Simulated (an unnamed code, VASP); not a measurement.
# Two plane-wave programs on Sb3N

```
N Sb
1.0
     5.10340    0.00000    0.00000
    -2.55170    4.41968    0.00000
     0.00000    0.00000    9.04817
N Sb
2 6
Direct
  0.33330 0.66670 0.25000
  0.66660 0.33330 0.75000
  0.00000 0.00000 0.25000
  0.00000 0.00000 0.75000
  0.33330 0.66670 0.58330
  0.66660 0.33330 0.08330
  0.33330 0.66670 0.91670
  0.66670 0.33340 0.41670
```

The cell was built by a generator and needn't be a form met in nature.

Alike in both runs: task single point; functional PBE0; k mesh 3 × 3 × 1; occupations gaussian, width 0.2453 eV; no spin polarisation.

|  | VASP | unnamed code |
| --- | --- | --- |
| version | VASP 6.6.1 | unnamed code |
| potentials or method | VASP PAW PBE potentials, release 64 (N, Sb) | PAW plane waves |
| plane-wave cutoff (eV) | 520 | 420 |
| valence electrons in the cell | 40 | 100 |

VASP gave:

* pressure (GPa): -15.3
* largest component of the traceless stress (GPa): 1.47
* rms of the force components (eV/Å): 0.235

Q: Which values does the unnamed code return?

A: Pressure (GPa): -11.9; largest component of the traceless stress (GPa): 6.06; rms of the force components (eV/Å): 0.312.

Atom by atom the forces differ by 0.123 eV/Å (rms over components). The two sets of potentials don't hold the same shells in valence. The unnamed code warned: «filled_band_counts_differ_across_k_points».

Caveats: the k mesh is coarse (spacing up to 0.69 Å⁻¹), so the values aren't converged, least of all with exact exchange; so large a pressure means that the cell lies far from this level's equilibrium, or that cutoff or potentials fall short (VASP); the potentials were made for another functional, which shifts forces and pressure (VASP). Spin-orbit coupling is left out, which matters for the levels of Sb.
